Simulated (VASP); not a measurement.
Output of a VASP run:

**OUTCAR**
```
 ion  position               nearest neighbor table
   1  0.625  0.125  0.625-   8 1.93   9 1.93  13 1.93  14 1.93  11 1.93  12 1.93   4 2.89   3 2.89
                             2 2.89   3 2.89   4 2.89   2 2.89
   2  0.125  0.625  0.625-   7 1.93   9 1.93  10 1.93  14 1.93  12 1.93  11 1.93   4 2.89   3 2.89
                             1 2.89   1 2.89   3 2.89   4 2.89
   3  0.625  0.625  0.125-   7 1.93   8 1.93  10 1.93  13 1.93  12 1.93  11 1.93   4 2.89   1 2.89
                             2 2.89   4 2.89   1 2.89   2 2.89
   4  0.625  0.625  0.625-   7 1.93   8 1.93   9 1.93  10 1.93  13 1.93  14 1.93   1 2.89   2 2.89
                             3 2.89   3 2.89   1 2.89   2 2.89
   5  0.000  0.000  0.000-  12 1.97  10 1.97   8 1.97  14 1.97
   6  0.250  0.250  0.250-  11 1.97   9 1.97   7 1.97  13 1.97
   7  0.389  0.832  0.389-   2 1.93   3 1.93   4 1.93   6 1.97
   8  0.418  0.861  0.861-   1 1.93   3 1.93   4 1.93   5 1.97
   9  0.389  0.389  0.832-   1 1.93   2 1.93   4 1.93   6 1.97
  10  0.861  0.418  0.861-   2 1.93   3 1.93   4 1.93   5 1.97
  11  0.389  0.389  0.389-   1 1.93   2 1.93   3 1.93   6 1.97
  12  0.861  0.861  0.861-   1 1.93   2 1.93   3 1.93   5 1.97
  13  0.832  0.389  0.389-   1 1.93   3 1.93   4 1.93   6 1.97
  14  0.861  0.861  0.418-   1 1.93   2 1.93   4 1.93   5 1.97
  LATTYP: Found a face centered cubic cell.
 ALAT       =     8.1769296806
 Subroutine PRICEL returns:
 Original cell was already a primitive cell.
 Subroutine GETGRP returns: Found 48 space group operations
The static configuration has the point symmetry T_d .
 The point group associated with its full space group is O_h .
The dynamic configuration has the point symmetry T_d .
 Subroutine INISYM returns: Found 48 space group operations
 Subroutine IBZKPT returns following result:
 Found     16 irreducible k-points:

 Following reciprocal coordinates:
            Coordinates               Weight
  0.000000  0.000000  0.000000      1.000000
  0.166667  0.000000  0.000000      8.000000
  0.333333  0.000000  0.000000      8.000000
  0.500000  0.000000  0.000000      4.000000
  0.166667  0.166667  0.000000      6.000000
  0.333333  0.166667  0.000000     24.000000
  0.500000  0.166667  0.000000     24.000000
 -0.333333  0.166667  0.000000     24.000000
 -0.166667  0.166667  0.000000     12.000000
  0.333333  0.333333  0.000000      6.000000
  0.500000  0.333333  0.000000     24.000000
 -0.333333  0.333333  0.000000     12.000000
  0.500000  0.500000  0.000000      3.000000
  0.500000  0.333333  0.166667     24.000000
 -0.333333  0.333333  0.166667     24.000000
 -0.333333  0.500000  0.166667     12.000000
   k-points           NKPTS =     16   k-points in BZ     NKDIM =     16   number of bands    NBANDS=    150
   number of dos      NEDOS =   1001   number of ions     NIONS =     14
   total plane-waves  NPLWV = 110592
   dimension x,y,z NGX =    48 NGY =   48 NGZ =   48
   dimension x,y,z NGXF=    96 NGYF=   96 NGZF=   96
   ions per type =               4   2   8
   PREC   = accura    normal or accurate (medium, high low for compatibility)
   ISTART =      0    job   : 0-new  1-cont  2-samecut
   ICHARG =      2    charge: 1-file 2-atom 10-const
   ISPIN  =      1    spin polarized calculation?
   LNONCOLLINEAR =      F non collinear calculations
   LSORBIT =      F    spin-orbit coupling
   INIWAV =      1    electr: 0-lowe 1-rand  2-diag
   ENCUT  =  520.0 eV  38.22 Ry    6.18 a.u.  10.75 10.75 10.75*2*pi/ulx,y,z
   NELM   =    100;   NELMIN=  2; NELMDL= -5     # of ELM steps
   EDIFF  = 0.1E-06   stopping-criterion for ELM
   LREAL  =      T    real-space projection
   NLSPLINE    = F    spline interpolate recip. space projectors
   LMAXMIX     =    4 max onsite mixed and CHGCAR
   VOSKOWN=      0    Vosko Wilk Nusair interpolation
   EDIFFG = 0.1E-05   stopping-criterion for IOM
   NSW    =      0    number of steps for IOM
   NBLOCK =      1;   KBLOCK =      1    inner block; outer block
   IBRION =     -1    ionic relax: 0-MD 1-quasi-New 2-CG
   NFREE  =      0    steps in history (QN), initial steepest desc. (CG)
   ISIF   =      2    stress and relaxation
   ISYM   =      2    0-nonsym 1-usesym 2-fastsym
   TEIN   =    0.0    initial temperature
   TEBEG  =    0.0;   TEEND  =   0.0 temperature during run
   SMASS  =  -3.00    Nose mass-parameter (am)
   PSTRESS=    0.0 pullay stress
...
```

File OSZICAR:
```
       N       E                     dE             d eps       ncg     rms          rms(c)
DAV:   1     0.682189513487E+03    0.68219E+03   -0.30483E+04  5320   0.646E+02
DAV:   2    -0.177657311529E+02   -0.69996E+03   -0.60722E+03  5040   0.204E+02
DAV:   3    -0.103891190010E+03   -0.86125E+02   -0.82301E+02  5562   0.698E+01
DAV:   4    -0.106170383933E+03   -0.22792E+01   -0.22714E+01  5496   0.111E+01
DAV:   5    -0.106194571511E+03   -0.24188E-01   -0.24181E-01  6024   0.108E+00    0.225E+01
DAV:   6    -0.935456842690E+02    0.12649E+02   -0.46849E+00  6752   0.221E+01    0.103E+01
DAV:   7    -0.936070347938E+02   -0.61351E-01   -0.33472E+00  5512   0.436E+00    0.653E+00
DAV:   8    -0.935554659697E+02    0.51569E-01   -0.18165E-01  6136   0.256E+00    0.109E+00
DAV:   9    -0.935425301677E+02    0.12936E-01   -0.51389E-02  6056   0.809E-01    0.357E-01
DAV:  10    -0.935437064375E+02   -0.11763E-02   -0.11328E-02  5712   0.497E-01    0.208E-01
DAV:  11    -0.935440650411E+02   -0.35860E-03   -0.15748E-03  5944   0.227E-01    0.723E-02
DAV:  12    -0.935442084423E+02   -0.14340E-03   -0.33867E-04  5368   0.137E-01    0.527E-02
DAV:  13    -0.935442012777E+02    0.71645E-05   -0.61848E-05  5512   0.458E-02    0.474E-03
DAV:  14    -0.935442030051E+02   -0.17274E-05   -0.11700E-05  5776   0.888E-03    0.255E-03
DAV:  15    -0.935442030255E+02   -0.20320E-07   -0.17075E-06  5312   0.564E-03    0.128E-03
DAV:  16    -0.935442028921E+02    0.13337E-06   -0.33772E-08  4672   0.153E-03    0.858E-04
DAV:  17    -0.935442028249E+02    0.67213E-07   -0.17200E-08  2728   0.466E-04
   1 F= -.93544203E+02 E0= -.93544203E+02  d E =-.285300E-36
 imaginary and real dielectric function
```

File OUTCAR:
```
------------------------ aborting loop because EDIFF is reached ----------------------------------------
  FORCE on cell =-STRESS in cart. coord.  units (eV):
  Direction    XX          YY          ZZ          XY          YZ          ZX
  --------------------------------------------------------------------------------------
  Total       -0.0023798     -0.0023798     -0.0023798      0.0000000      0.0000000      0.0000000
  in kB       -0.0278954     -0.0278954     -0.0278954      0.0000000      0.0000000      0.0000000
  external PRESSURE =      -0.0278954 kB  Pullay stress =       0.0000000 kB
  volume of cell :      136.68
      direct lattice vectors                 reciprocal lattice vectors
     0.000000000  4.088464840  4.088464840    -0.122295292  0.122295292  0.122295292
     4.088464840  0.000000000  4.088464840     0.122295292 -0.122295292  0.122295292
     4.088464840  4.088464840  0.000000000     0.122295292  0.122295292 -0.122295292
 POSITION                                       TOTAL-FORCE (eV/Angst)
 -----------------------------------------------------------------------------------
      3.06635      5.11058      3.06635         0.000000      0.000000     -0.000000
      5.11058      3.06635      3.06635         0.000000      0.000000     -0.000000
      3.06635      3.06635      5.11058         0.000000      0.000000     -0.000000
      5.11058      5.11058      5.11058         0.000000      0.000000     -0.000000
      0.00000      0.00000      0.00000         0.000000      0.000000     -0.000000
      2.04423      2.04423      2.04423         0.000000      0.000000     -0.000000
      4.99244      3.18449      4.99244        -0.000165      0.000165     -0.000165
      7.03667      5.22872      5.22872        -0.000165      0.000165      0.000165
      4.99244      4.99244      3.18449        -0.000165     -0.000165      0.000165
      5.22872      7.03667      5.22872         0.000165     -0.000165      0.000165
      3.18449      3.18449      3.18449         0.000165      0.000165      0.000165
      7.03667      7.03667      7.03667        -0.000165     -0.000165     -0.000165
      3.18449      4.99244      4.99244         0.000165     -0.000165     -0.000165
      5.22872      5.22872      7.03667         0.000165      0.000165     -0.000165
 -----------------------------------------------------------------------------------
    total drift:                               -0.000000     -0.000000     -0.000000
  FREE ENERGIE OF THE ION-ELECTRON SYSTEM (eV)
  ---------------------------------------------------
  free  energy   TOTEN  =       -93.5442028249 eV

  energy  without entropy=      -93.5442028249  energy(sigma->0) =      -93.54420282

 plasma frequency squared (from intraband transitions) (eV^2)
  --------------------------------------------------------------------------------------
       0.000      -0.000      -0.000
       0.000       0.000       0.000
      -0.000      -0.000       0.000

 plasma frequency squared (from interband transitions, int dw w eps(2)(w)) (eV^2)
  --------------------------------------------------------------------------------------
     509.318       0.000      -0.000      -0.000       0.000      -0.000
      -0.000       0.000     509.318       0.000      -0.000      -0.000
       0.000       0.000      -0.000       0.000     509.318       0.000
```
(Selected blocks of OUTCAR.)

### POSCAR
```
ZnAl2O4
1
    0.0000000000     4.0884648403     4.0884648403
    4.0884648403     0.0000000000     4.0884648403
    4.0884648403     4.0884648403     0.0000000000
Al Zn O
4 2 8
Direct
  0.6250000000   0.1250000000   0.6250000000
  0.1250000000   0.6250000000   0.6250000000
  0.6250000000   0.6250000000   0.1250000000
  0.6250000000   0.6250000000   0.6250000000
  0.0000000000   0.0000000000   0.0000000000
  0.2500000000   0.2500000000   0.2500000000
  0.3894482396   0.8316552810   0.3894482396
  0.4183447190   0.8605517604   0.8605517604
  0.3894482396   0.3894482396   0.8316552810
  0.8605517604   0.4183447190   0.8605517604
  0.3894482396   0.3894482396   0.3894482396
  0.8605517604   0.8605517604   0.8605517604
  0.8316552810   0.3894482396   0.3894482396
  0.8605517604   0.8605517604   0.4183447190
```

Q: Reconstruct the remaining input files.

A: One answer among several that fit: the input of the run itself, PBE GGA, plane waves, VASP's PBE PAW potentials (set 64).

### INCAR
```
SYSTEM = ZnAl2O4
PREC = Accurate
ENCUT = 520
EDIFF = 1E-7
NELM = 100
ALGO = Normal
LREAL = Auto
LASPH = .TRUE.
ISMEAR = 0
SIGMA = 0.01
GGA = PE
LMAXMIX = 4
LWAVE = .FALSE.
LCHARG = .FALSE.
LOPTICS = .TRUE.
NBANDS = 150
NEDOS = 1001
CSHIFT = 0.1
```

**KPOINTS**
```
K-points
0
gamma
  6 6 6
```

POTCAR, in this order: Al Zn O (PBE.64 set). Program: vasp_std.

The compound is ZnAl2O4 in the spinel structure. It was relaxed first.
